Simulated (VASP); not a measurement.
# Bi2Au (P1) in VASP: single point with PBE

Aim: the single point of Bi2Au with PBE.

Program: VASP 6.6.1. These are calculated values, not measurements. Logs are shortened: lines on timing, memory, paths and dates and some standing lists are left out, and cuts for length are marked.

### Step 1. The crystal as given

The typed cell holds 6 atoms: a = 4.315 Å, b = 7.082 Å, c = 5.717 Å, α = 79.38°, β = 89.68°, γ = 109.21°.

The cell was built by a generator and needn't be a form met in nature.

### Step 2. Single point, PBE

Contents of INCAR:

```
ALGO = Fast
EDIFF = 1E-6
ENCUT = 520
GGA = PE
ISIF = 2
ISMEAR = -1
LASPH = T
LCHARG = F
LREAL = F
LWAVE = F
NBANDS = 50
NELM = 100
PREC = Accurate
SIGMA = 0.1
```

Contents of KPOINTS:

```
Automatic mesh
0
Gamma
  5 3 3
  0.5 0 0
```

Contents of POSCAR:

```
Bi2Au
1.0
   -0.0564844700      4.3144720500     -0.0246510900
    6.7168039200     -2.2418959700      0.1119800500
    1.2090570100      0.0156717200     -5.5874106700
Bi Au
4 2
Direct
    0.1460890000      0.3622080000      0.7765880000
    0.7354990000      0.6757540000      0.2855080000
    0.5748980000      0.0998620000      0.2887760000
    0.4445130000      0.8960540000      0.8353040000
    0.2458850000      0.4280090000      0.2219290000
    0.8377160000      0.5555740000      0.8020010000
```

Potentials or basis: VASP PAW PBE potentials, release 64 (Bi_d, Au).

Started as:

```console
> cat potpaw_PBE.64/Bi_d/POTCAR potpaw_PBE.64/Au/POTCAR > POTCAR
> mpirun -np 1 vasp_std > vasp.out
```

OUTCAR:

```text
EDIFF = 1E-6
   ENCUT = 520
   GGA = PE
   ISIF = 2
   ISMEAR = -1
   LASPH = T
   LREAL = F
   NELM = 100
   PREC = Accurate

 ion  position               nearest neighbor table
   1  0.146  0.362  0.777-   6 2.22   5 2.68   6 2.86   5 3.12   3 3.61   4 3.63   2 3.63   4 3.65
                             4 3.88
   2  0.735  0.676  0.286-   5 2.34   6 3.00   6 3.11   4 3.24   5 3.29   3 3.30   1 3.63   4 3.70
                             3 3.87   3 3.90
   3  0.575  0.100  0.289-   5 3.03   5 3.07   4 3.15   4 3.16   2 3.30   1 3.61   6 3.70   2 3.87
                             2 3.90
   4  0.445  0.896  0.835-   6 2.95   3 3.15   3 3.16   2 3.24   6 3.40   5 3.47   1 3.63   1 3.65
                             2 3.70   1 3.88
   5  0.246  0.428  0.222-   2 2.34   1 2.68   3 3.03   3 3.07   1 3.12   6 3.16   6 3.27   2 3.29
                             4 3.47
   6  0.838  0.556  0.802-   1 2.22   1 2.86   4 2.95   2 3.00   2 3.11   5 3.16   5 3.27   4 3.40
                             3 3.70

  LATTYP: Found a triclinic cell.
 ALAT       =     9.1874342868
 B/A-ratio  =     0.4696536660
 C/A-ratio  =     0.6222356658
 COS(alpha) =     0.0055562699
 COS(beta)  =     0.1472576054
 COS(gamma) =     0.6856746583

  Lattice vectors:

 A1 = (  -6.6038349800,  -6.3870481300,  -0.0626778700)
 A2 = (   0.0564844700,  -4.3144720500,   0.0246510900)
 A3 = (  -1.2090570100,  -0.0156717200,   5.5874106700)

Analysis of symmetry for initial positions (statically):
=====================================================================
 Subroutine PRICEL returns:
 Original cell was already a primitive cell.

 Routine SETGRP: Setting up the symmetry group for a
 triclinic supercell.

 Subroutine GETGRP returns: Found  1 space group operations
 (whereof  1 operations were pure point group operations)
 out of a pool of  2 trial point group operations.

The static configuration has the point symmetry C_1 .

Analysis of symmetry for dynamics (positions and initial velocities):
=====================================================================
 Subroutine PRICEL returns:
 Original cell was already a primitive cell.

 Routine SETGRP: Setting up the symmetry group for a
 triclinic supercell.

 Subroutine GETGRP returns: Found  1 space group operations
 (whereof  1 operations were pure point group operations)
 out of a pool of  2 trial point group operations.

The dynamic configuration has the point symmetry C_1 .

 Subroutine INISYM returns: Found  1 space group operations
 (whereof  1 operations are pure point group operations),
 and found     1 'primitive' translations

----------------------------------------------------------------------------------------

                                     Primitive cell

  volume of cell :     161.7274

  direct lattice vectors                    reciprocal lattice vectors
    -0.056484470  4.314472050 -0.024651090     0.077442881  0.232891420  0.017411047
     6.716803920 -2.241895970  0.111980050     0.149055358  0.002135732  0.032260005
     1.209057010  0.015671720 -5.587410670     0.002645622 -0.000984690 -0.178404056

  length of vectors
     4.314912194  7.081955378  5.716749291     0.246046658  0.152521372  0.178426388

  position of ions in fractional coordinates (direct lattice)
     0.146089000  0.362208000  0.776588000
     0.735499000  0.675754000  0.285508000
     0.574898000  0.099862000  0.288776000
     0.444513000  0.896054000  0.835304000
     0.245885000  0.428009000  0.221929000
     0.837716000  0.555574000  0.802001000

  ion indices of the primitive-cell ions
   primitive index   ion index
                 1           1
                 2           2
                 3           3
                 4           4
                 5           5
                 6           6

----------------------------------------------------------------------------------------

 KPOINTS: Automatic mesh

Automatic generation of k-mesh.
 Grid dimensions read from file:
 generate k-points for:    5    3    3

 Generating k-lattice:

  Cartesian coordinates                     Fractional coordinates (reciprocal lattice)
     0.015488576  0.046578284  0.003482209     0.200000000  0.000000000  0.000000000
     0.049685119  0.000711911  0.010753335    -0.000000000  0.333333333  0.000000000
     0.000881874 -0.000328230 -0.059468019    -0.000000000 -0.000000000  0.333333333

  Length of vectors
     0.049209332  0.050840457  0.059475463

  Shift w.r.t. Gamma in fractional coordinates (k-lattice)
     0.500000000  0.000000000  0.000000000

 Subroutine IBZKPT returns following result:
 ===========================================

 Found     23 irreducible k-points:

 Following reciprocal coordinates:
            Coordinates               Weight
  0.100000  0.000000 -0.000000      2.000000
  0.300000  0.000000 -0.000000      2.000000
  0.500000  0.000000 -0.000000      1.000000
  0.100000  0.333333  0.000000      2.000000
  0.300000  0.333333 -0.000000      2.000000
  0.500000  0.333333 -0.000000      2.000000
[... 15 lines left out ...]
 -0.300000 -0.333333  0.333333      2.000000
 -0.100000 -0.333333  0.333333      2.000000
   k-points           NKPTS =     23   k-points in BZ     NKDIM =     23   number of bands    NBANDS=     50
   number of dos      NEDOS =    301   number of ions     NIONS =      6
   total plane-waves  NPLWV =  82944
   dimension x,y,z NGX =    32 NGY =   54 NGZ =   48
   dimension x,y,z NGXF=    64 NGYF=  108 NGZF=   96
   ions per type =               4   2
   NGX,Y,Z   is equivalent  to a cutoff of  12.33, 12.68, 13.96 a.u.
   NGXF,Y,Z  is equivalent  to a cutoff of  24.66, 25.35, 27.92 a.u.
 SYSTEM =  unknown system
   PREC   = accura    normal or accurate (medium, high low for compatibility)
   ISTART =      0    job   : 0-new  1-cont  2-samecut
   ICHARG =      2    charge: 1-file 2-atom 10-const
   ISPIN  =      1    spin polarized calculation?
   LNONCOLLINEAR =      F non collinear calculations
   LSORBIT =      F    spin-orbit coupling
   LASPH  =      T    aspherical Exc in radial PAW
   ENCUT  =  520.0 eV  38.22 Ry    6.18 a.u.   8.02 13.17 10.63*2*pi/ulx,y,z
   NELM   =    100;   NELMIN=  2; NELMDL= -5     # of ELM steps
   EDIFF  = 0.1E-05   stopping-criterion for ELM
   LREAL  =      F    real-space projection
   EDIFFG = 0.1E-04   stopping-criterion for IOM
   NSW    =      0    number of steps for IOM
   IBRION =     -1    ionic relax: 0-MD 1-quasi-New 2-CG
   NFREE  =      0    steps in history (QN), initial steepest desc. (CG)
   ISIF   =      2    stress and relaxation
   ISYM   =      2    0-nonsym 1-usesym 2-fastsym
   POTIM  = 0.5000    time-step for ionic-motion
   TEBEG  =    0.0;   TEEND  =   0.0 temperature during run
   PSTRESS=    0.0 pullay stress
   NELECT =      82.0000    total number of electrons
   NUPDOWN=      -1.0000    fix difference up-down
   EMIN   =  10.00;   EMAX   =-10.00  energy-range for DOS
   EFERMI =   0.00;   METHOD = LEGACY
   ISMEAR =    -1;   SIGMA  =   0.10  broadening in eV -4-tet -1-fermi 0-gaus
   EFERMI_NEDOS =   21; number of points for ismear=-14 and -15
   IALGO  =     68    algorithm
   IMIX   =      4    mixing-type and parameters
     AMIX     =   0.40;   BMIX     =  1.00
     AMIX_MAG =   1.60;   BMIX_MAG =  1.00
  volume/ion in A,a.u.               =      26.95       181.90
  Fermi-wavevector in a.u.,A,eV,Ry     =   1.305424  2.466893 23.186116  1.704131
  Thomas-Fermi vector in A             =   2.436294
   LORBIT       =      0    0 simple, 1 ext, 2 COOP (PROOUT), +10 PAW based schemes
   GGA     = PE    functional components
   LHFCALC =     F    Hartree Fock is set to
   AEXX    =    0.0000 exact exchange contribution
   IVDW    =     0    specifies the selected vdW correction
   LEPSILON=     F    determine dielectric tensor
   LRPA    =     F    only Hartree local field effects (RPA)
 non-spin polarized calculation
 RMM-DIIS sequential band-by-band and
  energy-cutoff  :      520.00
  volume of cell :      161.73
 maximum number of plane-waves:      4376
   NGX = 17   NGY = 27   NGZ = 21

 number of electron      81.9999999 magnetization

 Free energy of the ion-electron system (eV)
  ---------------------------------------------------
  ext. energy  EPLUGINS =         0.00000000
  ---------------------------------------------------
  free energy    TOTEN  =       -18.12317883 eV

  energy without entropy =      -18.02966463  energy(sigma->0) =      -18.07642173

 E-fermi :   8.1165     XC(G=0): -10.5565

 val. band max:        8.1065416038   @ k =  -0.1000  -0.3333   0.3333
 cond. band min:       8.1409988060   @ k =   0.3000   0.3333   0.3333
 fundamental gap:      0.0344572022
 Fermi energy:         8.1165172035

 k-point     1 :       0.1000    0.0000   -0.0000
  band No.  band energies     occupation
      1     -15.3556      2.00000
      2     -15.1574      2.00000
      3     -15.1364      2.00000
      4     -15.1009      2.00000
      5     -15.0829      2.00000
      6     -15.0756      2.00000
[... 42 lines left out ...]
     49      13.3705      0.00000
     50      14.1841      0.00000

 k-point     2 :       0.3000    0.0000   -0.0000
  band No.  band energies     occupation
      1     -15.3612      2.00000
      2     -15.1589      2.00000
      3     -15.1387      2.00000
      4     -15.1022      2.00000
      5     -15.0846      2.00000
      6     -15.0716      2.00000
[... 42 lines left out ...]
     49      13.0876      0.00000
     50      13.9399      0.00000

 k-point     3 :       0.5000    0.0000   -0.0000
  band No.  band energies     occupation
      1     -15.3650      2.00000
      2     -15.1600      2.00000
      3     -15.1400      2.00000
      4     -15.1040      2.00000
      5     -15.0853      2.00000
      6     -15.0695      2.00000
[... 1049 lines left out ...]
     49      14.0877      0.00000
     50      15.0243      0.00000

 k-point    23 :      -0.1000   -0.3333    0.3333
  band No.  band energies     occupation
      1     -15.3537      2.00000
      2     -15.1545      2.00000
      3     -15.1378      2.00000
      4     -15.0960      2.00000
      5     -15.0810      2.00000
      6     -15.0772      2.00000
[... 42 lines left out ...]
     49      13.1062      0.00000
     50      13.6421      0.00000

------------------------ aborting loop because EDIFF is reached ----------------------------------------

  FORCE on cell =-STRESS in cart. coord.  units (eV):
  Direction    XX          YY          ZZ          XY          YZ          ZX
  --------------------------------------------------------------------------------------
  -------------------------------------------------------------------------------------
  Total       20.4556099     24.9153458     10.1126953     -3.1618404     -1.6591655     -3.0690030
  in kB      202.6465968    246.8276455    100.1829468    -31.3232505    -16.4367745    -30.4035434
  external PRESSURE =     183.2190631 kB  Pullay stress =       0.0000000 kB

 VOLUME and BASIS-vectors are now :
 -----------------------------------------------------------------------------
  energy-cutoff  :      520.00
  volume of cell :      161.73
      direct lattice vectors                 reciprocal lattice vectors
    -0.056484470  4.314472050 -0.024651090     0.077442881  0.232891420  0.017411047
     6.716803920 -2.241895970  0.111980050     0.149055358  0.002135732  0.032260005
     1.209057010  0.015671720 -5.587410670     0.002645622 -0.000984690 -0.178404056

 POSITION                                       TOTAL-FORCE (eV/Angst)
 -----------------------------------------------------------------------------------
      3.36357     -0.16957     -4.30216        -7.852532      7.775564      2.141819
      4.84256      1.66279     -1.53771         5.006118      4.510536     -1.250943
      0.98743      2.26103     -1.61650         0.155045      0.109468     -0.031016
      7.00344     -0.07793     -4.57780         0.197491      0.074812      0.414160
      3.12929      0.10479     -1.19814        -4.422235     -4.193704     -0.840544
      4.65403      2.38133     -4.43955         6.916114     -8.276676     -0.433475
 -----------------------------------------------------------------------------------
    total drift:                               -0.000348      0.000050     -0.000248

  FREE ENERGIE OF THE ION-ELECTRON SYSTEM (eV)
  ---------------------------------------------------
  free  energy   TOTEN  =       -18.1231788348 eV

  energy  without entropy=      -18.0296646331  energy(sigma->0) =      -18.07642173
```

Wall time 3.4 min (1 thread of Intel Xeon Platinum 8488C (Sapphire Rapids), shared host); peak memory 0.35 GiB.

Results:

```yaml
Free_energy: -18.1232 eV
Pressure: 18.3 GPa
Largest_force: 11.257 eV/Å
Band_gap_on_the_k_mesh: none (metal or under the smearing width)
```

Forces on the atoms (eV/Å):
```
Bi  -7.853  7.776  2.142
Bi   5.006  4.511 -1.251
Bi   0.155  0.109 -0.031
Bi   0.197  0.075  0.414
Au  -4.422 -4.194 -0.841
Au   6.916 -8.277 -0.433
```

Stress tensor (GPa, compression positive):
```
20.26 -3.13 -3.04
-3.13 24.68 -1.64
-3.04 -1.64 10.02
```

Caveat: the k mesh is coarse (spacing up to 0.37 Å⁻¹), so the values aren't converged; so large a pressure means that the cell lies far from this level's equilibrium, or that cutoff or potentials fall short; spin-orbit coupling is left out, which moves the levels of the heavy elements; forces of over 1 eV/Å show positions far from the minimum, so gaps and moduli don't describe the material at rest.
